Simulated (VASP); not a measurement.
VASP runs on Sn (diamond) share one base input (PBE GGA, plane waves, VASP's PBE PAW potentials (set 64)) and change the settings named in each case.

**KPOINTS**
```
Automatic mesh
0
Gamma
6 6 6
0 0 0
```

INCAR:
```
ALGO = Normal
EDIFF = 1E-6
ENCUT = 400
GGA = PE
ISIF = 2
ISMEAR = 0
LASPH = .TRUE.
LCHARG = .FALSE.
LMAXMIX = 4
LREAL = .FALSE.
LWAVE = .FALSE.
NELM = 100
PREC = Accurate
SIGMA = 0.05
SYSTEM = Sn
```

### POSCAR
```
Sn
1
    0.0000000000     3.2445000000     3.2445000000
    3.2445000000     0.0000000000     3.2445000000
    3.2445000000     3.2445000000     0.0000000000
Sn
2
Direct
  0.0000000000   0.0000000000   0.0000000000
  0.2500000000   0.2500000000   0.2500000000
```

POTCAR, in this order: Sn_d (PBE.64 set). Program: vasp_std.

```tsv
change	E(σ→0) (eV/atom)	pressure (GPa)	−TS (eV)
base run	-3.8038	3.28	-0.0005
GGA = RP	-3.4507	4.63	-0.0008
GGA = AM	-3.9452	(withheld)	-0.0005
GGA removed, LMIXTAU = .TRUE., METAGGA = R2SCAN	-24.7237	1.69	-0.0004
GGA = 91	-3.8383	3.22	-0.0005
GGA removed, LMIXTAU = .TRUE., METAGGA = TPSS	-11.8695	2.72	-0.0005
GGA = PS	-4.2122	1.04	-0.0005
```

Q: Fill in the missing entries.

A: 
- GGA = AM, pressure (GPa): 1.39

Energies of different potentials or functionals have different zeros. Unless said otherwise, spin-orbit coupling is left out, though it shifts the bands of the heavy elements here.

Left out are runs that ran out of time, are held back, or changed the cell or the kind of run, fixed moments of cells without a moment, rows past the twelfth, gaps on odd meshes, pressures of charged cells and columns that move by less than the noise.

The compound is Sn in the diamond structure, grey tin, stable below 13 °C. The cell was not relaxed at this level.
